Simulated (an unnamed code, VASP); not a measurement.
# Si32O65 (start site: O_i (4-fold void)) in two plane-wave programs, part 2 of 2

Wanted: the spread between two codes on one cell, functional and k mesh. Of the first pair: The structure shown is the start of the unnamed-code relaxation below; VASP solves that cell, so the two are compared at the walk's first step.

VASP 6.6.1 and the unnamed code.

So far: Starting point; the unnamed code: relaxation, r2SCAN.

**3. VASP: single point, r2SCAN, start cell, pair 1**

Level of this step: r2SCAN, spin-polarised from a ferromagnetic start; plane waves and PAW (Si, O) (VASP).

The same cell, functional and mesh now go to VASP, with its own data sets.

Lines of VASP's logs that name or quote its potential files are left out.

Input file INCAR:

```
SYSTEM = Si32O65
PREC = Accurate
ENCUT = 580
EDIFF = 1E-06
NELM = 200
ISMEAR = 0
SIGMA = 0.01
LREAL = Auto
ALGO = Normal
METAGGA = R2SCAN
LASPH = .TRUE.
NELECT = 519
NBANDS = 327
ISPIN = 2
MAGMOM = -0 0 -0 0 -0 0 -0 -0 -0 0 -0 0 -0 -0 0 0 -0 0 0 0 -0 -0 -0 -0 -0 0 0 -0 -0 0 -0 0 0 0 -0 0 -0 0 0 -0 0 0 0 0 0 0.01 0 -0 0 -0 -0 0 -0 0 0 -0 0 0 -0 0 0 -0 0.02 -0 -0 -0 0 -0 0 0 0 -0 -0 0 0 0 -0 0.02 -0 0 0 0 0 0 -0 0 0.01 0 0.4 -0 -0 0 -0 0 0 0 0.4
LORBIT = 11
LWAVE = .FALSE.
LCHARG = .FALSE.
ISIF = 2
ISYM = 0
NUPDOWN = 1
GGA_COMPAT = .FALSE.
LMIXTAU = .TRUE.
```

Input file POSCAR:

```
Si32O65
1.0
    0.0000000000      8.3695907132      5.3368094992
    8.3695907132      0.0000000000      5.3368094992
    8.3695907132      8.3695907132      0.0000000000
Si O
32 65
Direct
    0.9960031632      0.0044420466      0.9997938834
    0.2516263357      0.2443068619      0.2530765996
[... 3 atom lines left out ...]
    0.2496748331      0.2533731023      0.7520166818
[... 1 atom line left out ...]
    0.3747978753      0.3733463109      0.8800043438
[... 2 atom lines left out ...]
    0.1199253120      0.6216938147      0.1275220329
[... 1 atom line left out ...]
    0.0061535685      0.5006593504      0.4975217180
[... 3 atom lines left out ...]
    0.4941288274      0.9991853897      0.0048806395
[... 2 atom lines left out ...]
    0.8767381966      0.3696697932      0.3784483902
[... 1 atom line left out ...]
    0.7468741660      0.2531456025      0.7471597036
    0.6257719213      0.1198366677      0.6249335623
[... 2 atom lines left out ...]
    0.7441225116      0.7495997209      0.2546662328
[... 1 atom line left out ...]
    0.8789384158      0.8774651060      0.3688039598
    0.5019568588      0.4971346397      0.4970099111
[... 1 atom line left out ...]
    0.6240980380      0.6301316663      0.6206254326
[... 5 atom lines left out ...]
    0.0331538130      0.2222871953      0.3747601599
[... 4 atom lines left out ...]
    0.2554221123      0.2475812271      0.9023502725
[... 3 atom lines left out ...]
    0.2733607389      0.4755172191      0.6262904219
[... 1 atom line left out ...]
    0.4716010091      0.2730913021      0.6302609954
    0.9997462023      0.5046336150      0.1480380852
[... 1 atom line left out ...]
    0.0058387867      0.5022676017      0.3440337579
[... 1 atom line left out ...]
    0.0236566060      0.7182456486      0.3811450284
[... 1 atom line left out ...]
    0.2197028021      0.5229729484      0.3764412832
[... 1 atom line left out ...]
    0.9961720437      0.5014524266      0.6511206598
[... 2 atom lines left out ...]
    0.2500937374      0.7437449973      0.5998045723
[... 2 atom lines left out ...]
    0.2191575253      0.5239038489      0.8757132174
    0.4672213465      0.7735651198      0.6288500522
[... 1 atom line left out ...]
    0.7476358789      0.2527816928      0.4061879257
[... 3 atom lines left out ...]
    0.7758409406      0.4772607489      0.1247678536
[... 3 atom lines left out ...]
    0.7525582195      0.2520568039      0.9044118135
    0.4998634480      0.0055847979      0.8423198659
    0.7523466097      0.2552168046      0.5952050672
    0.5314613308      0.2172770307      0.8745376485
    0.7820922099      0.4721734709      0.6261084302
    0.7245667261      0.0338793081      0.8716531438
    0.9657230191      0.2774275938      0.6291057434
[... 1 atom line left out ...]
    0.7555507396      0.7532580349      0.3995164950
    0.5032918888      0.4953311650      0.3489078476
    0.7486839585      0.7437288775      0.1008042953
    0.5256472003      0.7200406964      0.3808980849
[... 1 atom line left out ...]
    0.7161416997      0.5283921366      0.3762087285
    0.9738752863      0.7723601755      0.1262093314
    0.4963219464      0.5022664426      0.6566909464
[... 1 atom line left out ...]
    0.5022714861      0.4952642140      0.8460986298
    0.7503464944      0.7538823901      0.5915047842
[... 1 atom line left out ...]
    0.7786141810      0.9782392352      0.6218767632
    0.7205944925      0.5219801209      0.8776778076
[... 1 atom line left out ...]
    0.6812253054      0.4363742643      0.5659122617
```

Input file KPOINTS:

```
Points of the shifted mesh
1
Reciprocal
 0.2500000000  0.2500000000  0.2500000000 1
```

PAW data sets: Si and O (PBE family, release 64).

Launch:

```console
$ export OMP_NUM_THREADS=3
$ mpirun -np 1 vasp_std
```

Numbers of over 12 decimals in the logs are rounded to 6 here.

The log of the run:

```text
[banner, memory and clock lines left out]
running    1 mpi-ranks, on    1 nodes
[...]
Offloading initialized ...    1 GPUs detected
[...]
|                                                                             |
|               ----> ADVICE to this user running VASP <----                  |
|                                                                             |
|     You enforced a specific xc type in the INCAR file but a different       |
|     [... a line on the potential file left out ...]
|     I HOPE YOU KNOW WHAT YOU ARE DOING!                                     |
|                                                                             |

 LDA part: xc-table for (None), standard interpolation
 POSCAR, INCAR and KPOINTS ok, starting setup
[...]
entering main loop
       N       E                     dE             d eps       ncg     rms          rms(c)
DAV:   1     0.293814820719E+04    0.29381E+04   -0.32031E+05  1308   0.175E+03
DAV:   2    -0.948490570245E+03   -0.38866E+04   -0.37989E+04  1546   0.377E+02
DAV:   3    -0.114641777209E+04   -0.19793E+03   -0.19663E+03  1584   0.859E+01
DAV:   4    -0.114886864654E+04   -0.24509E+01   -0.24411E+01  1544   0.104E+01
DAV:   5    -0.114890577354E+04   -0.37127E-01   -0.37067E-01  1528   0.116E+00BRMIX: very serious problems
 the old and the new charge density differ
 old charge density:   518.00000 new  519.00000
    0.732E+01
DAV:   6    -0.911081410650E+03    0.23782E+03   -0.18217E+02  1496   0.243E+01    0.397E+01
DAV:   7    -0.914558130192E+03   -0.34767E+01   -0.36940E+01  1528   0.116E+01    0.164E+01
DAV:   8    -0.915539960437E+03   -0.98183E+00   -0.23236E+01  1552   0.793E+00    0.108E+01
DAV:   9    -0.915639125485E+03   -0.99165E-01   -0.24443E+00  1520   0.374E+00    0.558E+00
[...]
DAV:  18    -0.915270799465E+03   -0.21831E-05   -0.64854E-05  1528   0.172E-02    0.117E-02
DAV:  19    -0.915270799371E+03    0.94197E-07   -0.10174E-05  1448   0.732E-03    0.500E-03
DAV:  20    -0.915270799699E+03   -0.32873E-06   -0.99571E-07   848   0.256E-03
   1 F= -.91527080E+03 E0= -.91527080E+03  d E =-.543862E-36  mag=     1.0000
```

Parts of OUTCAR (step 3):

```text
  Total       56.9758217     61.2948645     43.5356967      6.4047122     -0.1090097     -3.0531490
  in kB      122.0902665    131.3452990     93.2901826     13.7242956     -0.2335908     -6.5424203
  external PRESSURE =     115.5752494 kB  Pullay stress =       0.0000000 kB

 POSITION                                       TOTAL-FORCE (eV/Angst)
 -----------------------------------------------------------------------------------
      8.40504     16.70400      5.33919        -2.484091      1.377495     -0.852217
      4.16290      4.22416      2.64670         0.352113     -0.283980      1.500442
      2.09485      2.07245      1.37998        -0.120786      1.000656     -1.725040
      6.32503      6.26380      3.99691        -1.900255      0.048739      0.787472
      4.22131     12.53595      5.36556        -0.522191      1.131094     -1.750796
      8.41470      8.38375      2.68467        -1.240213      0.763525     -0.211902
      6.28513      6.31354      1.36760        -0.249824     -1.927655     -1.496763
     10.49003     10.50218      3.99270        -1.133863     -1.115418      2.743100
      4.14862      0.02685      2.64671         1.271807     -0.966494      1.650617
      8.38290      4.14744      5.30636        -0.239456      0.253474     -0.186657
[...]
7.52066      9.20726      9.31933         1.967083     -2.060663      0.582468
      9.70000      9.65025      5.32928         7.823630     -5.501274     -4.067427
     13.83324     13.81017      8.04835         0.590958      0.691162     -1.294884
[...]
-----------------------------------------------------------------------------------
    total drift:                                0.017189      0.014447     -0.015515

  FREE ENERGIE OF THE ION-ELECTRON SYSTEM (eV)
  ---------------------------------------------------
  free  energy   TOTEN  =      -915.2707996994 eV

  energy  without entropy=     -915.2707996994  energy(sigma->0) =     -915.27079970

 magnetization (x)
# of ion       s       p       d       tot
------------------------------------------
    1       -0.000  -0.000   0.000  -0.000
    2       -0.000   0.000   0.000  -0.000
    3       -0.000   0.000   0.000   0.000
    4       -0.000  -0.000   0.000  -0.000
    5       -0.000  -0.000   0.000  -0.000
    6       -0.001  -0.000   0.000  -0.002
    7       -0.000   0.000   0.000   0.000
    8        0.003   0.004   0.000   0.007
    9        0.001   0.001   0.000   0.003
   10       -0.000  -0.000   0.000  -0.000
   11        0.000   0.000   0.000   0.000
   12        0.000   0.000   0.000   0.000
   13       -0.000  -0.000   0.000  -0.001
[...]
--------------------------------------------------
tot          0.045   0.800   0.000   0.846

[... 3 further parts left out ...]
[key lines of the parts left out:]
E-fermi :  14.3189
```

The run ends at a pressure of 11.56 GPa, with forces up to 14 eV/Å.

**4. Differences**

Known differences besides the potentials themselves: VASP starts from the moments at which the unnamed code ended; VASP keeps PBE cores, the unnamed code makes them for the functional; fixed occupations in the unnamed code, narrow Gaussian smearing in VASP; the cutoff is 500 eV in the unnamed code and 580 eV in VASP (PREC = Accurate, projectors in real space). Total energies have different zeros and are not compared.

Forces on 8 of the 97 atoms, those with the largest forces and the largest differences (eV/Å; atoms numbered as in POSCAR):

```tsv
atom	unnamed code x, y, z	VASP x, y, z
Si12	0.223, 0.314, -3.891	0.226, 0.311, -3.930
Si13	1.377, -1.699, -4.159	1.372, -1.708, -4.152
O74	-0.714, -0.353, -1.160	-0.755, -0.391, -1.175
O76	-10.347, 4.837, -4.057	-10.318, 4.848, -4.069
O78	5.183, 9.110, 5.942	5.198, 9.059, 5.925
O87	-6.530, -10.566, 7.474	-6.550, -10.482, 7.455
O89	7.867, -5.488, -4.071	7.824, -5.501, -4.067
O97	1.960, 0.908, -5.307	1.956, 0.896, -5.277
```

The forces differ by 18 meV/Å r.m.s., which is 1.0 % of the r.m.s. force of 1.860 eV/Å (both taken over all components). Moments aren't recorded for both runs of this pair, so they may hold unlike magnetic states. The cell carries a charge of -1 e against a uniform background, so its pressure also hangs on how the neutralising background is counted, and in a defect's cell a gap may be the spacing between its levels.

**5. The unnamed code: relaxation, r2SCAN**

This run makes the geometry at which the two programs are then compared.

The structure compared here is the end of the unnamed-code relaxation.

This is the run of step 2 again, met here at its other cell.

**6. VASP: single point, r2SCAN, relaxed atoms in a fixed cell, pair 2**

The same cell, functional and mesh now go to VASP, with its own data sets.

INCAR is that of step 3.

Input file POSCAR:

```
Si32O65
1.0
    0.0000000000      8.3695907100      5.3368095000
    8.3695907100      0.0000000000      5.3368095000
    8.3695907100      8.3695907100      0.0000000000
Si O
32 65
Direct
    0.0020097045      0.9992192838      0.9982578875
    0.2515064545      0.2488650182      0.2502394332
[... 3 atom lines left out ...]
    0.2497467261      0.2505321040      0.7474311473
[... 1 atom line left out ...]
    0.3640867683      0.3744825192      0.8812016607
[... 2 atom lines left out ...]
    0.1268713262      0.6242402556      0.1249476107
[... 1 atom line left out ...]
    0.0080327856      0.4977431665      0.5000453550
[... 3 atom lines left out ...]
    0.5013132823      0.0020769495      0.9980141827
[... 2 atom lines left out ...]
    0.8755786174      0.3774509413      0.3729674827
[... 1 atom line left out ...]
    0.7535244477      0.2521763799      0.7480102354
    0.6270222323      0.1254210442      0.6242801442
[... 2 atom lines left out ...]
    0.7543097042      0.7478563546      0.2465150104
[... 1 atom line left out ...]
    0.8799229951      0.8754284027      0.3719750920
    0.5019220741      0.4992272990      0.5117504375
[... 1 atom line left out ...]
    0.6397763111      0.6239040515      0.6185566170
[... 5 atom lines left out ...]
    0.0303583617      0.2210613170      0.3743934601
[... 4 atom lines left out ...]
    0.2414654219      0.2423642673      0.9114209096
[... 3 atom lines left out ...]
    0.2703997472      0.4668462459      0.6120169854
[... 1 atom line left out ...]
    0.4724437341      0.2778775000      0.6272825668
    0.0019511099      0.4984014091      0.1550900908
[... 1 atom line left out ...]
    0.0013128527      0.5004610623      0.3476056527
[... 1 atom line left out ...]
    0.0339710809      0.7214837806      0.3741436542
[... 3 atom lines left out ...]
    0.0019088477      0.5001888469      0.6543024854
[... 5 atom lines left out ...]
    0.2078426784      0.5276937588      0.8984738097
    0.4759832237      0.7747001288      0.6230877763
[... 1 atom line left out ...]
    0.7508401022      0.2474922740      0.4042554929
[... 3 atom lines left out ...]
    0.7779669642      0.4714953207      0.1252684831
[... 2 atom lines left out ...]
    0.5017661600      0.9996989423      0.6523765445
    0.7516704226      0.2471228381      0.9045061714
    0.5018818713      0.9992816406      0.8460003709
    0.7560708335      0.2491869570      0.5942490023
    0.5279231263      0.2237320149      0.8726016415
    0.7961307103      0.4707046395      0.6324538008
    0.7232996388      0.0302863604      0.8721321869
    0.9782756039      0.2748963302      0.6237257406
[... 1 atom line left out ...]
    0.7625393034      0.7559899708      0.3940462566
    0.5020992887      0.4992061626      0.3442973296
    0.7492841149      0.7551664187      0.0924518084
    0.5315418153      0.7205291917      0.3763615957
    0.7806406453      0.9707498822      0.1236316204
    0.7338174419      0.5314934224      0.3482502323
    0.9760046951      0.7786049166      0.1207898442
    0.3902254146      0.5055947821      0.6939995358
[... 1 atom line left out ...]
    0.5020398742      0.4991595784      0.8413662547
    0.7544053060      0.7518726060      0.5944569009
[... 1 atom line left out ...]
    0.7799535867      0.9713930156      0.6246116302
    0.7235468391      0.5271862570      0.8737159285
[... 1 atom line left out ...]
    0.6128608316      0.4930142553      0.5888016795
```

KPOINTS is that of step 3.

The log of the run:

```text
[banner, memory and clock lines left out]
running    1 mpi-ranks, on    1 nodes
[...]
Offloading initialized ...    1 GPUs detected
[...]
[... a notice as in an earlier step ...]

 LDA part: xc-table for (None), standard interpolation
 POSCAR, INCAR and KPOINTS ok, starting setup
[...]
entering main loop
       N       E                     dE             d eps       ncg     rms          rms(c)
DAV:   1     0.292031327339E+04    0.29203E+04   -0.32035E+05  1308   0.175E+03
DAV:   2    -0.964304185483E+03   -0.38846E+04   -0.37989E+04  1546   0.377E+02
DAV:   3    -0.115725261032E+04   -0.19295E+03   -0.19177E+03  1592   0.850E+01
DAV:   4    -0.115956707196E+04   -0.23145E+01   -0.23059E+01  1560   0.102E+01
DAV:   5    -0.115960134728E+04   -0.34275E-01   -0.34223E-01  1520   0.112E+00BRMIX: very serious problems
 the old and the new charge density differ
 old charge density:   518.00000 new  519.00000
    0.726E+01
DAV:   6    -0.925623895965E+03    0.23398E+03   -0.17718E+02  1480   0.230E+01    0.398E+01
DAV:   7    -0.928577493573E+03   -0.29536E+01   -0.29546E+01  1504   0.104E+01    0.143E+01
DAV:   8    -0.929322974681E+03   -0.74548E+00   -0.21923E+00  1496   0.342E+00    0.486E+00
DAV:   9    -0.929430133459E+03   -0.10716E+00   -0.47144E-01  1496   0.163E+00    0.187E+00
[...]
DAV:  14    -0.929501190320E+03   -0.15651E-04   -0.42795E-05  1512   0.165E-02    0.209E-02
DAV:  15    -0.929501193181E+03   -0.28612E-05   -0.41994E-06  1384   0.563E-03    0.203E-02
DAV:  16    -0.929501192677E+03    0.50456E-06   -0.29525E-06   888   0.376E-03
   1 F= -.92950119E+03 E0= -.92950119E+03  d E =-.400293E-38  mag=     1.0000
```

Hardware: 1 × NVIDIA H100 80GB HBM3 (shared with other runs) with 1 MPI rank × 3 threads of AMD EPYC 7R13 (Zen 3), shared host.

From OUTCAR (step 6):

```text
  Total       31.9475130     31.6484724     41.7377758      0.1146937      7.2525451     -7.7968117
  in kB       68.4585191     67.8177218     89.4375196      0.2457707     15.5410687    -16.7073469
  external PRESSURE =      75.2379202 kB  Pullay stress =       0.0000000 kB

 POSITION                                       TOTAL-FORCE (eV/Angst)
 -----------------------------------------------------------------------------------
     16.71807      8.37183      5.34337         0.003297      0.002702      0.000690
      4.17730      4.19941      2.67039        -0.000897     -0.003091      0.007384
      2.08489      2.09421      1.31808         0.011680      0.009640     -0.001488
      6.25921      6.30442      4.02189        -0.004055     -0.003066     -0.023288
     12.54627      4.19996      5.34333        -0.000289     -0.003093     -0.003109
      8.35254      8.34597      2.66989        -0.005776      0.016919     -0.000930
      6.24636      6.29161      1.34080        -0.008801      0.001559     -0.003672
     10.50956     10.42255      3.94160         0.017164      0.033268      0.012274
      4.22952      8.37533      7.98731        -0.001710     -0.004573      0.001964
      8.36197      4.20567      5.35513        -0.004411      0.003336     -0.001471
[...]
7.52757      9.17972      9.36402        -0.017002      0.017235     -0.001510
     10.04011      9.07452      4.78082         0.000628     -0.040013      0.026916
     13.82558     13.83034      8.00437        -0.012680     -0.009957     -0.003684
[...]
-----------------------------------------------------------------------------------
    total drift:                                0.002561     -0.040970     -0.018019

  FREE ENERGIE OF THE ION-ELECTRON SYSTEM (eV)
  ---------------------------------------------------
  free  energy   TOTEN  =      -929.5011926769 eV

  energy  without entropy=     -929.5011926769  energy(sigma->0) =     -929.50119268

 magnetization (x)
# of ion       s       p       d       tot
------------------------------------------
    1       -0.000   0.000   0.000  -0.000
    2       -0.000   0.000   0.000   0.000
    3       -0.000   0.000   0.000  -0.000
    4        0.000   0.000   0.000   0.000
    5       -0.000  -0.000   0.000  -0.000
    6       -0.000   0.000   0.000  -0.000
    7       -0.000   0.000   0.000  -0.000
    8       -0.001  -0.003   0.000  -0.004
    9       -0.000  -0.000   0.000  -0.000
   10        0.000   0.000   0.000   0.000
   11       -0.000  -0.000   0.000  -0.000
   12        0.000  -0.000   0.000  -0.000
   13       -0.000  -0.000   0.000  -0.000
[...]
--------------------------------------------------
tot          0.014   0.883   0.000   0.897

[... 1 part as in an earlier step ...]

[... 2 further parts left out ...]
[key lines of the parts left out:]
E-fermi :   8.0624
```

The run ends at a pressure of 7.52 GPa, with forces up to 0.066 eV/Å.

**7. Differences**

What differs besides the data sets and the points named for the pairs above, as far as they apply: site moments are counted in spheres of each program's own size. Total energies have different zeros and are not compared.

Compared:

```tsv
quantity	unnamed code	VASP	difference
total moment, fixed by the input (μB)	1.00	1.00	0.00
moment on O89 (μB)	0.40	0.42	-0.02
moment on O97 (μB)	0.40	0.42	-0.02
```

The largest component of a force difference here is 54 meV/Å. The cell carries a charge of -1 e against a uniform background, so its pressure also hangs on how the neutralising background is counted, and in a defect's cell a gap may be the spacing between its levels.

**8. Outcome**

```yaml
r_m_s_force_difference_single_point_r2scan_start_cell_pair_1: 0.98 % of the r.m.s. force
r_m_s_force_difference_single_point_r2scan_relaxed_atoms_in_a_fixed_cell_pair_2: 15 meV/Å
```

The r.m.s. force difference is 15 meV/Å (single point, r2SCAN, relaxed atoms in a fixed cell, pair 2), beyond the 12 meV/Å picked in this series as the mark of a large difference. What causes the difference of the single point, r2SCAN, relaxed atoms in a fixed cell, pair 2 pair stays open here. Such differences can come from data sets, numerical settings and the points named under the comparisons, not from the functional's error against experiment.

[Lines on the potential files, build, host, timing and source positions are cut from VASP's logs without a mark.]

[Logs are printed without paths, hosts, clocks, repeated set-up lines and the standing remarks that a program may print on its own settings, such as how far it seeks lower states.]

[Hosts, paths, dates, database ids (printed as entryN), source tags and the programs' standing remarks are cut or masked in the printed files.]

[VASP runs that did not converge can be left out without a line of their own.]
